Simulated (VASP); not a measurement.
# Li16HCl15 (a cell with a defect) in VASP: single point with PBE

Aim: the single point of Li16HCl15 (a cell with a defect) with PBE.

All numbers are computed with VASP 6.6.1; they aren't measurements. Logs are shortened: lines on timing, memory, paths and dates and some standing lists are left out, and cuts for length are marked.

## Step 1: The cell of the first run

The cell holds a defect, 32 atoms: a = 8.885 Å, b = 8.885 Å, c = 8.885 Å, α = 109.47°, β = 109.47°, γ = 109.47°.

## Step 2: Single point, PBE

The input, INCAR:

```
  PREC = Accurate
  ENCUT = 520
  EDIFF = 1E-6
  ISMEAR = 0
  SIGMA = 0.01
  LREAL = Auto
  LASPH = True
  NELM = 80
  ALGO = Normal
  ISIF = 2
  LWAVE = False
  LCHARG = False
  GGA = PE
  NBANDS = 99
```

The input, KPOINTS:

```
regular mesh
0
Gamma
  2 2 2
```

The input, POSCAR:

```
Li16HCl15
1.0
   -5.1295400000      5.1295400000      5.1295400000
    5.1295400000     -5.1295400000      5.1295400000
    5.1295400000      5.1295400000     -5.1295400000
Li H Cl
16 1 15
Direct
    0.0000000000      0.0000000000      0.0000000000
    0.2644600745      0.2644600745      0.5000000000
    0.5000000000      0.5000000000      0.0000000000
    0.7355399255      0.7355399255      0.5000000000
    0.2644600745      0.5000000000      0.2644600745
    0.5000000000      0.7355399255      0.7355399255
    0.7500000000      0.0000000000      0.2500000000
    0.0000000000      0.2500000000      0.7500000000
    0.5000000000      0.0000000000      0.5000000000
    0.7500000000      0.2500000000      0.0000000000
    0.0000000000      0.5000000000      0.5000000000
    0.2500000000      0.7500000000      0.0000000000
    0.7355399255      0.5000000000      0.7355399255
    0.0000000000      0.7500000000      0.2500000000
    0.2500000000      0.0000000000      0.7500000000
    0.5000000000      0.2644600745      0.2644600745
    0.5000000000      0.5000000000      0.5000000000
    0.7474961026      0.7474961026     -0.0050077949
    0.0000000000      0.0000000000      0.5000000000
    0.2525038974      0.2525038974      0.0050077949
    0.7474961026     -0.0050077949      0.7474961026
    0.0050077949      0.2525038974      0.2525038974
    0.2525038974      0.5000000000      0.7474961026
    0.5000000000      0.7474961026      0.2525038974
    0.0000000000      0.5000000000      0.0000000000
    0.2525038974      0.7474961026      0.5000000000
    0.5000000000      0.0000000000      0.0000000000
    0.7474961026      0.2525038974      0.5000000000
    0.2525038974      0.0050077949      0.2525038974
    0.5000000000      0.2525038974      0.7474961026
    0.7474961026      0.5000000000      0.2525038974
   -0.0050077949      0.7474961026      0.7474961026
```

Potentials or basis: VASP PAW PBE potentials, release 64 (Li_sv, H, Cl).

Command:

```console
$ cat potpaw_PBE.64/Li_sv/POTCAR potpaw_PBE.64/H/POTCAR potpaw_PBE.64/Cl/POTCAR > POTCAR
$ mpirun -np 1 vasp_std > vasp.out
```

OUTCAR:

```text
PREC = Accurate
   ENCUT = 520
   EDIFF = 1E-6
   ISMEAR = 0
   LREAL = Auto
   LASPH = True
   NELM = 80
   ISIF = 2
   GGA = PE

 ion  position               nearest neighbor table
   1  0.000  0.000  0.000-  18 2.57  20 2.57  21 2.57  22 2.57  29 2.57  32 2.57
   2  0.264  0.264  0.500-  22 2.54  29 2.54  23 2.54  30 2.54
   3  0.500  0.500  0.000-  23 2.57  24 2.57  30 2.57  31 2.57  18 2.57  20 2.57
   4  0.736  0.736  0.500-  21 2.54  32 2.54  31 2.54  24 2.54
   5  0.264  0.500  0.264-  20 2.54  22 2.54  24 2.54  26 2.54
   6  0.500  0.736  0.736-  18 2.54  21 2.54  23 2.54  26 2.54
   7  0.750  0.000  0.250-  19 2.56  27 2.56  24 2.59  28 2.59  22 2.59  18 2.59
   8  0.000  0.250  0.750-  19 2.56  25 2.56  23 2.59  28 2.59  21 2.59  20 2.59
   9  0.500  0.000  0.500-  24 2.57  26 2.57  28 2.57  30 2.57  29 2.57  21 2.57
  10  0.750  0.250  0.000-  25 2.56  27 2.56  30 2.59  31 2.59  21 2.59  22 2.59
  11  0.000  0.500  0.500-  23 2.57  26 2.57  28 2.57  31 2.57  22 2.57  32 2.57
  12  0.250  0.750  0.000-  25 2.56  27 2.56  23 2.59  24 2.59  29 2.59  32 2.59
  13  0.736  0.500  0.736-  18 2.54  32 2.54  30 2.54  28 2.54
  14  0.000  0.750  0.250-  19 2.56  25 2.56  26 2.59  31 2.59  29 2.59  18 2.59
  15  0.250  0.000  0.750-  19 2.56  27 2.56  26 2.59  30 2.59  32 2.59  20 2.59
  16  0.500  0.264  0.264-  20 2.54  29 2.54  31 2.54  28 2.54
  17  0.500  0.500  0.500-
  18  0.747  0.747  0.995-   6 2.54  13 2.54   1 2.57   3 2.57   7 2.59  14 2.59
  19  0.000  0.000  0.500-   7 2.56   8 2.56  14 2.56  15 2.56
  20  0.253  0.253  0.005-   5 2.54  16 2.54   1 2.57   3 2.57  15 2.59   8 2.59
  21  0.747  0.995  0.747-   4 2.54   6 2.54   1 2.57   9 2.57   8 2.59  10 2.59
  22  0.005  0.253  0.253-   2 2.54   5 2.54   1 2.57  11 2.57   7 2.59  10 2.59
  23  0.253  0.500  0.747-   6 2.54   2 2.54   3 2.57  11 2.57   8 2.59  12 2.59
  24  0.500  0.747  0.253-   5 2.54   4 2.54   3 2.57   9 2.57   7 2.59  12 2.59
  25  0.000  0.500  0.000-   8 2.56  10 2.56  12 2.56  14 2.56
  26  0.253  0.747  0.500-   5 2.54   6 2.54   9 2.57  11 2.57  14 2.59  15 2.59
  27  0.500  0.000  0.000-   7 2.56  10 2.56  12 2.56  15 2.56
  28  0.747  0.253  0.500-  13 2.54  16 2.54   9 2.57  11 2.57   7 2.59   8 2.59
  29  0.253  0.005  0.253-   2 2.54  16 2.54   1 2.57   9 2.57  14 2.59  12 2.59
  30  0.500  0.253  0.747-  13 2.54   2 2.54   9 2.57   3 2.57  10 2.59  15 2.59
  31  0.747  0.500  0.253-  16 2.54   4 2.54  11 2.57   3 2.57  14 2.59  10 2.59
  32  0.995  0.747  0.747-   4 2.54  13 2.54   1 2.57  11 2.57  15 2.59  12 2.59

  LATTYP: Found a body centered cubic cell.
 ALAT       =    10.2590800000

  Lattice vectors:

 A1 = (  -5.1295400000,   5.1295400000,   5.1295400000)
 A2 = (   5.1295400000,  -5.1295400000,   5.1295400000)
 A3 = (   5.1295400000,   5.1295400000,  -5.1295400000)

Analysis of symmetry for initial positions (statically):
=====================================================================
 Subroutine PRICEL returns:
 Original cell was already a primitive cell.

 Routine SETGRP: Setting up the symmetry group for a
 body centered cubic supercell.

 Subroutine GETGRP returns: Found 48 space group operations
 (whereof 12 operations were pure point group operations)
 out of a pool of 48 trial point group operations.

The static configuration has the point symmetry D_3d.
 The point group associated with its full space group is O_h .

Analysis of symmetry for dynamics (positions and initial velocities):
=====================================================================
 Subroutine PRICEL returns:
 Original cell was already a primitive cell.

 Routine SETGRP: Setting up the symmetry group for a
 body centered cubic supercell.

 Subroutine GETGRP returns: Found 48 space group operations
 (whereof 12 operations were pure point group operations)
 out of a pool of 48 trial point group operations.

The dynamic configuration has the point symmetry D_3d.
 The point group associated with its full space group is O_h .

 Subroutine INISYM returns: Found 48 space group operations
 (whereof 12 operations are pure point group operations),
 and found     1 'primitive' translations

----------------------------------------------------------------------------------------

                                     Primitive cell

  volume of cell :     539.8775

  direct lattice vectors                    reciprocal lattice vectors
    -5.129540000  5.129540000  5.129540000     0.000000000  0.097474627  0.097474627
     5.129540000 -5.129540000  5.129540000     0.097474627  0.000000000  0.097474627
     5.129540000  5.129540000 -5.129540000     0.097474627  0.097474627  0.000000000

  length of vectors
     8.884623899  8.884623899  8.884623899     0.137849940  0.137849940  0.137849940
[... 73 lines left out ...]

Automatic generation of k-mesh.
 Grid dimensions read from file:
 generate k-points for:    2    2    2

 Generating k-lattice:

  Cartesian coordinates                     Fractional coordinates (reciprocal lattice)
     0.000000000  0.048737314  0.048737314     0.500000000  0.000000000  0.000000000
     0.048737314  0.000000000  0.048737314     0.000000000  0.500000000  0.000000000
     0.048737314  0.048737314  0.000000000     0.000000000  0.000000000  0.500000000

  Length of vectors
     0.068924970  0.068924970  0.068924970

  Shift w.r.t. Gamma in fractional coordinates (k-lattice)
     0.000000000  0.000000000  0.000000000

 Subroutine IBZKPT returns following result:
 ===========================================

 Found      3 irreducible k-points:

 Following reciprocal coordinates:
            Coordinates               Weight
  0.000000  0.000000  0.000000      1.000000
  0.500000  0.000000  0.000000      6.000000
  0.500000  0.500000  0.500000      1.000000
   k-points           NKPTS =      3   k-points in BZ     NKDIM =      3   number of bands    NBANDS=     99
   number of dos      NEDOS =    301   number of ions     NIONS =     32
   total plane-waves  NPLWV = 343000
   dimension x,y,z NGX =    70 NGY =   70 NGZ =   70
   dimension x,y,z NGXF=   140 NGYF=  140 NGZF=  140
   ions per type =              16   1  15
   NGX,Y,Z   is equivalent  to a cutoff of  13.10, 13.10, 13.10 a.u.
   NGXF,Y,Z  is equivalent  to a cutoff of  26.20, 26.20, 26.20 a.u.
 SYSTEM =  unknown system
   PREC   = accura    normal or accurate (medium, high low for compatibility)
   ISTART =      0    job   : 0-new  1-cont  2-samecut
   ICHARG =      2    charge: 1-file 2-atom 10-const
   ISPIN  =      1    spin polarized calculation?
   LNONCOLLINEAR =      F non collinear calculations
   LSORBIT =      F    spin-orbit coupling
   LASPH  =      T    aspherical Exc in radial PAW
   ENCUT  =  520.0 eV  38.22 Ry    6.18 a.u.  16.52 16.52 16.52*2*pi/ulx,y,z
   NELM   =     80;   NELMIN=  2; NELMDL= -5     # of ELM steps
   EDIFF  = 0.1E-05   stopping-criterion for ELM
   LREAL  =      T    real-space projection
   EDIFFG = 0.1E-04   stopping-criterion for IOM
   NSW    =      0    number of steps for IOM
   IBRION =     -1    ionic relax: 0-MD 1-quasi-New 2-CG
   NFREE  =      0    steps in history (QN), initial steepest desc. (CG)
   ISIF   =      2    stress and relaxation
   ISYM   =      2    0-nonsym 1-usesym 2-fastsym
   POTIM  = 0.5000    time-step for ionic-motion
   TEBEG  =    0.0;   TEEND  =   0.0 temperature during run
   PSTRESS=    0.0 pullay stress
   NELECT =     154.0000    total number of electrons
   NUPDOWN=      -1.0000    fix difference up-down
   EMIN   =  10.00;   EMAX   =-10.00  energy-range for DOS
   EFERMI =   0.00;   METHOD = LEGACY
   ISMEAR =     0;   SIGMA  =   0.01  broadening in eV -4-tet -1-fermi 0-gaus
   EFERMI_NEDOS =   21; number of points for ismear=-14 and -15
   IALGO  =     38    algorithm
   IMIX   =      4    mixing-type and parameters
     AMIX     =   0.40;   BMIX     =  1.00
     AMIX_MAG =   1.60;   BMIX_MAG =  1.00
  volume/ion in A,a.u.               =      16.87       113.85
  Fermi-wavevector in a.u.,A,eV,Ry     =   1.077664  2.036489 15.801254  1.161359
  Thomas-Fermi vector in A             =   2.213582
   LORBIT       =      0    0 simple, 1 ext, 2 COOP (PROOUT), +10 PAW based schemes
   GGA     = PE    functional components
   LHFCALC =     F    Hartree Fock is set to
   AEXX    =    0.0000 exact exchange contribution
   IVDW    =     0    specifies the selected vdW correction
   LEPSILON=     F    determine dielectric tensor
   LRPA    =     F    only Hartree local field effects (RPA)
 non-spin polarized calculation
 Gauss-broadening in eV      SIGMA  =   0.01
  energy-cutoff  :      520.00
  volume of cell :      539.88
 maximum number of plane-waves:     14579
 NGX is ok and might be reduce to    70
   NGX = 33   NGY = 33   NGZ = 33

 number of electron     153.9999869 magnetization

 Free energy of the ion-electron system (eV)
  ---------------------------------------------------
  ext. energy  EPLUGINS =         0.00000000
  ---------------------------------------------------
  free energy    TOTEN  =      -116.35133729 eV

  energy without entropy =     -116.35133729  energy(sigma->0) =     -116.35133729

 E-fermi :   1.2922     XC(G=0):  -8.5872

 val. band max:        1.2047962595   @ k =   0.5000   0.0000   0.0000
 cond. band min:       6.7772973935   @ k =   0.0000   0.0000   0.0000
 fundamental gap:      5.5725011339
 Fermi energy:         1.2922291242

 k-point     1 :       0.0000    0.0000    0.0000
  band No.  band energies     occupation
      1     -43.2682      2.00000
      2     -43.2672      2.00000
      3     -43.2672      2.00000
      4     -43.2672      2.00000
      5     -43.2669      2.00000
      6     -43.2669      2.00000
[... 265 lines left out ...]
     88       9.1282      0.00000
     89       9.1286      0.00000
 [bands above 89 left out]

------------------------ aborting loop because EDIFF is reached ----------------------------------------

  FORCE on cell =-STRESS in cart. coord.  units (eV):
  Direction    XX          YY          ZZ          XY          YZ          ZX
  --------------------------------------------------------------------------------------
  -------------------------------------------------------------------------------------
  Total       -1.5481379     -1.5481379     -1.5481379     -0.0000000      0.0000000     -0.0000000
  in kB       -4.5943595     -4.5943595     -4.5943595     -0.0000000      0.0000000     -0.0000000
  external PRESSURE =      -4.5943595 kB  Pullay stress =       0.0000000 kB

 VOLUME and BASIS-vectors are now :
 -----------------------------------------------------------------------------
  energy-cutoff  :      520.00
  volume of cell :      539.88
      direct lattice vectors                 reciprocal lattice vectors
    -5.129540000  5.129540000  5.129540000     0.000000000  0.097474627  0.097474627
     5.129540000 -5.129540000  5.129540000     0.097474627  0.000000000  0.097474627
     5.129540000  5.129540000 -5.129540000     0.097474627  0.097474627  0.000000000

 POSITION                                       TOTAL-FORCE (eV/Angst)
 -----------------------------------------------------------------------------------
      0.00000      0.00000      0.00000         0.000000     -0.000000      0.000000
      2.56477      2.56477      0.14835        -0.000000     -0.000000     -0.007578
      0.00000      0.00000      5.12954        -0.000000     -0.000000      0.000000
      2.56477      2.56477      4.98119        -0.000000     -0.000000      0.007578
      2.56477      0.14835      2.56477         0.000000     -0.007578      0.000000
      4.98119      2.56477      2.56477         0.007578     -0.000000      0.000000
[... 24 lines left out ...]
      0.02569      2.56477      5.10385         0.007915     -0.000000     -0.007915
      2.56477      5.10385      5.10385         0.000000     -0.007915     -0.007915
 -----------------------------------------------------------------------------------
    total drift:                                0.000000      0.000000     -0.000000

  FREE ENERGIE OF THE ION-ELECTRON SYSTEM (eV)
  ---------------------------------------------------
  free  energy   TOTEN  =      -116.3513372935 eV

  energy  without entropy=     -116.3513372935  energy(sigma->0) =     -116.35133729
```

It took 4.7 min on 1 thread of Intel Xeon Platinum 8375C at 2.90GHz (Ice Lake), shared host; peak memory 0.7 GiB.

Results:

```
Free energy            : -116.3513 eV
Largest force          : 0.011 eV/Å
Band gap on the k mesh : 5.57 eV
```

Forces in eV/Å, atoms in the order of the input:
```
Li   0.000  0.000  0.000
Li   0.000  0.000 -0.008
Li   0.000  0.000  0.000
Li   0.000  0.000  0.008
Li   0.000 -0.008  0.000
Li   0.008  0.000  0.000
Li   0.000  0.000  0.000
Li   0.000  0.000  0.000
Li   0.000  0.000  0.000
Li   0.000  0.000  0.000
Li   0.000  0.000  0.000
Li   0.000  0.000  0.000
Li   0.000  0.008  0.000
Li   0.000  0.000  0.000
Li   0.000  0.000  0.000
Li  -0.008  0.000  0.000
H    0.000  0.000  0.000
Cl  -0.008 -0.008  0.000
Cl   0.000  0.000  0.000
Cl   0.008  0.008  0.000
Cl  -0.008  0.000 -0.008
Cl   0.000  0.008  0.008
Cl  -0.008  0.000  0.008
Cl   0.000  0.008 -0.008
Cl   0.000  0.000  0.000
Cl  -0.008  0.008  0.000
Cl   0.000  0.000  0.000
Cl   0.008 -0.008  0.000
Cl   0.008  0.000  0.008
Cl   0.000 -0.008  0.008
Cl   0.008  0.000 -0.008
Cl   0.000 -0.008 -0.008
```

Levels at points of the mesh, in eV from the valence-band top:
| k point | band 73 | band 74 | band 75 | band 76 | band 77 | band 78 | band 79 | band 80 | band 81 | band 82 |
| --- | --- | --- | --- | --- | --- | --- | --- | --- | --- | --- |
| (0.00, 0.00, 0.00) | -1.12 | -0.90 | -0.90 | -0.90 | -0.11 | 5.57 | 6.26 | 6.26 | 6.26 | 6.94 |
| (0.50, 0.00, 0.00) | -1.21 | -1.20 | -1.07 | -0.86 | 0.00 | 5.89 | 5.94 | 6.14 | 6.56 | 6.82 |
| (0.50, 0.50, 0.50) | -1.19 | -1.13 | -1.13 | -1.13 | 0.00 | 5.94 | 5.94 | 5.94 | 6.20 | 6.31 |

Caveat: the k points lie up to 0.43 Å⁻¹ apart; the cutoff is under 1.25 times the usual one of these potentials, so pressure, stress and relaxed cells hold a basis-set (Pulay) error.
